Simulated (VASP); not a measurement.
# LiBe2 (I4/mmm) in VASP: single point with PBE

Aim: the single point of LiBe2 with PBE.

Program: VASP 6.6.1. These are calculated values, not measurements. Logs are shortened: lines on timing, memory, paths and dates and some standing lists are left out, and cuts for length are marked.

## (1) The cell of the first run

It takes space group I4/mmm (No. 139, tetragonal). The conventional cell has a = 3.215 Å, b = 3.215 Å, c = 4.031 Å, α = 90.00°, β = 90.00°, γ = 90.00°. Within 2.5 Å of Li (site symmetry 4/mmm) lie 8 Be at 1.90 Å. Be (site symmetry -4m2) has 4 Li at 1.90 Å and 6 Be at 2.02 to 2.27 Å within 2.5 Å.

The cell was built from a structure type or drawn by symmetry, and may not be a known phase.

## (2) Single point, PBE

INCAR

```
SYSTEM = LiBe2
PREC     = Accurate       ! precision mode
ENCUT    = 520            ! plane-wave cutoff, eV
EDIFF    = 1E-6           ! SCF threshold, eV
ISMEAR   = 0              ! smearing method
SIGMA    = 0.1            ! smearing width, eV
LREAL    = .FALSE.        ! projectors in reciprocal space
LASPH    = .TRUE.         ! aspherical terms in the spheres
NELM     = 100            ! most SCF steps
ALGO     = Normal         ! electronic algorithm
ISIF     = 2              ! what is computed and relaxed
LWAVE    = .FALSE.        ! write WAVECAR
LCHARG   = .FALSE.        ! write CHGCAR
GGA      = PE             ! functional
NBANDS   = 10             ! bands
```

KPOINTS

```
regular mesh
0
G
  8 8 8
  0 0 0
```

POSCAR

```
LiBe2
1.0
   -1.6075035400      1.6075035400      2.0156190900
    1.6075035400     -1.6075035400      2.0156190900
    1.6075035400      1.6075035400     -2.0156190900
Li Be
1 2
Direct
    0.0000000000      0.0000000000      0.0000000000
    0.7500000000      0.2500000000      0.5000000000
    0.2500000000      0.7500000000      0.5000000000
```

Potentials or basis: VASP PAW PBE potentials, release 64 (Li_sv, Be).

On the command line:

```
$ cat potpaw_PBE.64/Li_sv/POTCAR potpaw_PBE.64/Be/POTCAR > POTCAR
$ mpirun -np 1 vasp_std > vasp.out
```

OUTCAR:

```text
SYSTEM = LiBe2
   PREC = Accurate
   ENCUT = 520
   EDIFF = 1E-6
   ISMEAR = 0
   LREAL = .FALSE.
   LASPH = .TRUE.
   NELM = 100
   ISIF = 2
   GGA = PE

 ion  position               nearest neighbor table
   1  0.000  0.000  0.000-   2 1.90   3 1.90   2 1.90   3 1.90   2 1.90   3 1.90   2 1.90   3 1.90

   2  0.750  0.250  0.500-   1 1.90   1 1.90   1 1.90   1 1.90   3 2.02   3 2.02   3 2.27   3 2.27
                             3 2.27   3 2.27
   3  0.250  0.750  0.500-   1 1.90   1 1.90   1 1.90   1 1.90   2 2.02   2 2.02   2 2.27   2 2.27
                             2 2.27   2 2.27

  LATTYP: Found a body centered tetragonal cell.
 ALAT       =     3.2150070800
 C/A-ratio  =     1.2538815871

  Lattice vectors:

 A1 = (  -1.6075035400,   1.6075035400,   2.0156190900)
 A2 = (   1.6075035400,  -1.6075035400,   2.0156190900)
 A3 = (   1.6075035400,   1.6075035400,  -2.0156190900)

Analysis of symmetry for initial positions (statically):
=====================================================================
 Subroutine PRICEL returns:
 Original cell was already a primitive cell.

 Routine SETGRP: Setting up the symmetry group for a
 body centered tetragonal supercell.

 Subroutine GETGRP returns: Found 16 space group operations
 (whereof 16 operations were pure point group operations)
 out of a pool of 16 trial point group operations.

The static configuration has the point symmetry D_4h.

Analysis of symmetry for dynamics (positions and initial velocities):
=====================================================================
 Subroutine PRICEL returns:
 Original cell was already a primitive cell.

 Routine SETGRP: Setting up the symmetry group for a
 body centered tetragonal supercell.

 Subroutine GETGRP returns: Found 16 space group operations
 (whereof 16 operations were pure point group operations)
 out of a pool of 16 trial point group operations.

The dynamic configuration has the point symmetry D_4h.

 Subroutine INISYM returns: Found 16 space group operations
 (whereof 16 operations are pure point group operations),
 and found     1 'primitive' translations

----------------------------------------------------------------------------------------

                                     Primitive cell

  volume of cell :      20.8340

  direct lattice vectors                    reciprocal lattice vectors
    -1.607503540  1.607503540  2.015619090     0.000000000  0.311041306  0.248062743
     1.607503540 -1.607503540  2.015619090     0.311041306  0.000000000  0.248062743
     1.607503540  1.607503540 -2.015619090     0.311041306  0.311041306  0.000000000

  length of vectors
     3.038232311  3.038232311  3.038232311     0.397846476  0.397846476  0.439878833

  position of ions in fractional coordinates (direct lattice)
     0.000000000  0.000000000  0.000000000
     0.750000000  0.250000000  0.500000000
     0.250000000  0.750000000  0.500000000

  ion indices of the primitive-cell ions
   primitive index   ion index
                 1           1
                 2           2
                 3           3

----------------------------------------------------------------------------------------

 KPOINTS: regular mesh

Automatic generation of k-mesh.
 Grid dimensions read from file:
 generate k-points for:    8    8    8

 Generating k-lattice:

  Cartesian coordinates                     Fractional coordinates (reciprocal lattice)
     0.000000000  0.038880163  0.031007843     0.125000000  0.000000000  0.000000000
     0.038880163  0.000000000  0.031007843     0.000000000  0.125000000  0.000000000
     0.038880163  0.038880163  0.000000000     0.000000000  0.000000000  0.125000000

  Length of vectors
     0.049730809  0.049730809  0.054984854

  Shift w.r.t. Gamma in fractional coordinates (k-lattice)
     0.000000000  0.000000000  0.000000000

 Subroutine IBZKPT returns following result:
 ===========================================

 Found     59 irreducible k-points:

 Following reciprocal coordinates:
            Coordinates               Weight
  0.000000  0.000000  0.000000      1.000000
  0.125000  0.000000  0.000000      8.000000
  0.250000  0.000000  0.000000      8.000000
  0.375000  0.000000  0.000000      8.000000
  0.500000  0.000000  0.000000      4.000000
  0.125000  0.125000  0.000000      8.000000
[... 16 lines left out ...]
  0.250000  0.125000  0.125000     16.000000
  0.375000  0.125000  0.125000      8.000000
 [... further k-points ...]
   k-points           NKPTS =     59   k-points in BZ     NKDIM =     59   number of bands    NBANDS=     10
   number of dos      NEDOS =    301   number of ions     NIONS =      3
   total plane-waves  NPLWV =  13824
   dimension x,y,z NGX =    24 NGY =   24 NGZ =   24
   dimension x,y,z NGXF=    48 NGYF=   48 NGZF=   48
   ions per type =               1   2
   NGX,Y,Z   is equivalent  to a cutoff of  13.13, 13.13, 13.13 a.u.
   NGXF,Y,Z  is equivalent  to a cutoff of  26.26, 26.26, 26.26 a.u.
 SYSTEM =  LiBe2
   PREC   = accura    normal or accurate (medium, high low for compatibility)
   ISTART =      0    job   : 0-new  1-cont  2-samecut
   ICHARG =      2    charge: 1-file 2-atom 10-const
   ISPIN  =      1    spin polarized calculation?
   LNONCOLLINEAR =      F non collinear calculations
   LSORBIT =      F    spin-orbit coupling
   LASPH  =      T    aspherical Exc in radial PAW
   ENCUT  =  520.0 eV  38.22 Ry    6.18 a.u.   5.65  5.65  5.65*2*pi/ulx,y,z
   NELM   =    100;   NELMIN=  2; NELMDL= -5     # of ELM steps
   EDIFF  = 0.1E-05   stopping-criterion for ELM
   LREAL  =      F    real-space projection
   EDIFFG = 0.1E-04   stopping-criterion for IOM
   NSW    =      0    number of steps for IOM
   IBRION =     -1    ionic relax: 0-MD 1-quasi-New 2-CG
   NFREE  =      0    steps in history (QN), initial steepest desc. (CG)
   ISIF   =      2    stress and relaxation
   ISYM   =      2    0-nonsym 1-usesym 2-fastsym
   POTIM  = 0.5000    time-step for ionic-motion
   TEBEG  =    0.0;   TEEND  =   0.0 temperature during run
   PSTRESS=    0.0 pullay stress
   NELECT =       7.0000    total number of electrons
   NUPDOWN=      -1.0000    fix difference up-down
   EMIN   =  10.00;   EMAX   =-10.00  energy-range for DOS
   EFERMI =   0.00;   METHOD = LEGACY
   ISMEAR =     0;   SIGMA  =   0.10  broadening in eV -4-tet -1-fermi 0-gaus
   EFERMI_NEDOS =   21; number of points for ismear=-14 and -15
   IALGO  =     38    algorithm
   IMIX   =      4    mixing-type and parameters
     AMIX     =   0.40;   BMIX     =  1.00
     AMIX_MAG =   1.60;   BMIX_MAG =  1.00
  volume/ion in A,a.u.               =       6.94        46.86
  Fermi-wavevector in a.u.,A,eV,Ry     =   1.138108  2.150712 17.623482  1.295289
  Thomas-Fermi vector in A             =   2.274812
   LORBIT       =      0    0 simple, 1 ext, 2 COOP (PROOUT), +10 PAW based schemes
   GGA     = PE    functional components
   LHFCALC =     F    Hartree Fock is set to
   AEXX    =    0.0000 exact exchange contribution
   IVDW    =     0    specifies the selected vdW correction
   LEPSILON=     F    determine dielectric tensor
   LRPA    =     F    only Hartree local field effects (RPA)
 non-spin polarized calculation
 Gauss-broadening in eV      SIGMA  =   0.10
  energy-cutoff  :      520.00
  volume of cell :       20.83
 maximum number of plane-waves:       572
   NGX = 11   NGY = 11   NGZ = 11

 number of electron       6.9999999 magnetization

 Free energy of the ion-electron system (eV)
  ---------------------------------------------------
  ext. energy  EPLUGINS =         0.00000000
  ---------------------------------------------------
  free energy    TOTEN  =        -4.16501539 eV

  energy without entropy =       -4.16105534  energy(sigma->0) =       -4.16303536

 E-fermi :   6.3250     XC(G=0): -10.7620

 val. band max:        6.3194765113   @ k =  -0.2500  -0.2500   0.1250
 cond. band min:       6.3345221936   @ k =  -0.2500   0.2500   0.2500
 fundamental gap:      0.0150456823
 Fermi energy:         6.3250260015

 k-point     1 :       0.0000    0.0000    0.0000
  band No.  band energies     occupation
      1     -38.7853      2.00000
      2      -2.2023      2.00000
      3      10.0308      0.00000
      4      11.7183      0.00000
      5      11.7183      0.00000
      6      14.3073      0.00000
      7      14.3073      0.00000
      8      15.7640      0.00000
      9      18.2692      0.00000
     10      18.2692      0.00000

 k-point     2 :       0.1250    0.0000    0.0000
  band No.  band energies     occupation
      1     -38.7820      2.00000
      2      -1.9995      2.00000
      3       8.8767      0.00000
      4      10.7093      0.00000
      5      10.9808      0.00000
      6      14.2884      0.00000
      7      14.9621      0.00000
      8      17.1255      0.00000
      9      18.2577      0.00000
     10      18.5956      0.00000

 k-point     3 :       0.2500    0.0000    0.0000
  band No.  band energies     occupation
      1     -38.7736      2.00000
      2      -1.4006      2.00000
      3       6.2539      1.68544
      4      10.0206      0.00000
      5      10.4139      0.00000
      6      12.9574      0.00000
      7      14.4831      0.00000
      8      19.1818      0.00000
      9      20.0954      0.00000
     10      20.5944      0.00000

 k-point     4 :       0.3750    0.0000    0.0000
  band No.  band energies     occupation
      1     -38.7651      2.00000
      2      -0.4724      2.00000
      3       3.9296      2.00000
      4       9.4825      0.00000
      5      10.5892      0.00000
      6      11.6836      0.00000
      7      13.2616      0.00000
      8      19.8006      0.00000
      9      21.4856      0.00000
     10      22.2353      0.00000

 k-point     5 :       0.5000    0.0000    0.0000
  band No.  band energies     occupation
      1     -38.7617      2.00000
      2       0.2365      2.00000
      3       2.7418      2.00000
      4       9.3399      0.00000
      5      10.8654      0.00000
      6      11.1882      0.00000
      7      12.5516      0.00000
      8      19.7682      0.00000
      9      21.7010      0.00000
     10      24.5184      0.00000

 k-point     6 :       0.1250    0.1250    0.0000
  band No.  band energies     occupation
      1     -38.7764      2.00000
      2      -1.6386      2.00000
      3       7.7142      0.00000
      4       8.5193      0.00000
      5      11.7455      0.00000
      6      12.9614      0.00000
      7      16.7204      0.00000
      8      17.0189      0.00000
      9      18.8825      0.00000
     10      20.2465      0.00000
[... 183 lines left out ...]
 k-point    21 :       0.5000    0.5000    0.0000
  band No.  band energies     occupation
      1     -38.7581      2.00000
      2       2.2653      2.00000
      3       2.4731      2.00000
      4       5.3540      2.00000
      5       6.5174      0.00651
      6      13.4207      0.00000
      7      15.9857      0.00000
      8      20.5230      0.00000
      9      25.3241      0.00000
     10      26.5060      0.00000

 k-point    22 :       0.1250    0.1250    0.1250
  band No.  band energies     occupation
      1     -38.7688      2.00000
      2      -0.8633      2.00000
      3       6.0901      1.99911
      4       7.1523      0.00000
      5       9.1037      0.00000
      6      13.2985      0.00000
      7      17.6430      0.00000
      8      18.0550      0.00000
      9      19.8027      0.00000
     10      22.8831      0.00000

 k-point    23 :       0.2500    0.1250    0.1250
  band No.  band energies     occupation
      1     -38.7624      2.00000
      2       0.1265      2.00000
      3       4.2475      2.00000
      4       6.4902      0.01947
      5       7.7468      0.00000
      6      14.4537      0.00000
      7      17.1398      0.00000
      8      19.5201      0.00000
      9      20.9127      0.00000
     10      22.6343      0.00000

 k-point    24 :       0.3750    0.1250    0.1250
  band No.  band energies     occupation
      1     -38.7597      2.00000
      2       0.9396      2.00000
      3       3.0199      2.00000
      4       6.5641      0.00072
      5       7.0879      0.00000
      6      15.4389      0.00000
      7      15.8247      0.00000
      8      20.9021      0.00000
      9      21.6119      0.00000
     10      23.7488      0.00000

 [... further k-points ...]
[... 5 lines left out ...]
  --------------------------------------------------------------------------------------
  -------------------------------------------------------------------------------------
  Total       10.5273847     10.5273847      7.9771090      0.0000000      0.0000000      0.0000000
  in kB      809.5780897    809.5780897    613.4565060      0.0000000      0.0000000      0.0000000
  external PRESSURE =     744.2042285 kB  Pullay stress =       0.0000000 kB

 VOLUME and BASIS-vectors are now :
 -----------------------------------------------------------------------------
  energy-cutoff  :      520.00
  volume of cell :       20.83
      direct lattice vectors                 reciprocal lattice vectors
    -1.607503540  1.607503540  2.015619090     0.000000000  0.311041306  0.248062743
     1.607503540 -1.607503540  2.015619090     0.311041306  0.000000000  0.248062743
     1.607503540  1.607503540 -2.015619090     0.311041306  0.311041306  0.000000000

 POSITION                                       TOTAL-FORCE (eV/Angst)
 -----------------------------------------------------------------------------------
      0.00000      0.00000      0.00000        -0.000000      0.000000      0.000000
     -0.00000      1.60750      1.00781        -0.000000      0.000000      0.000000
      1.60750     -0.00000      1.00781         0.000000     -0.000000     -0.000000
 -----------------------------------------------------------------------------------
    total drift:                                0.000000      0.000000      0.000000

  FREE ENERGIE OF THE ION-ELECTRON SYSTEM (eV)
  ---------------------------------------------------
  free  energy   TOTEN  =        -4.1650153867 eV

  energy  without entropy=       -4.1610553424  energy(sigma->0) =       -4.16303536
```

Run time: 6.5 s. Hardware: 1 thread of Intel Xeon 6975P-C, shared host; peak memory 0.14 GiB.

What came out:

* Free energy: -4.1650 eV
* Band gap on the k mesh: zero (an odd number of electrons rules out a gap without spin polarisation)

Levels at points of the mesh, in eV from the Fermi level:
```csv
k point,band 1,band 2,band 3,band 4,band 5,band 6,band 7,band 8,band 9
"(0.00, 0.00, 0.00)",-45.11,-8.53,3.71,5.39,5.39,7.98,7.98,9.44,11.94
"(0.50, 0.00, 0.00)",-45.09,-6.09,-3.58,3.01,4.54,4.86,6.23,13.44,15.38
"(0.50, 0.50, 0.00)",-45.08,-4.06,-3.85,-0.97,0.19,7.10,9.66,14.20,19.00
"(0.50, 0.50, 0.50)",-45.07,-3.32,-2.00,-1.79,-1.79,4.90,8.72,16.06,16.06
```

Caveat: the cutoff is under 1.25 times the usual one of these potentials, so pressure, stress and relaxed cells hold a basis-set (Pulay) error.
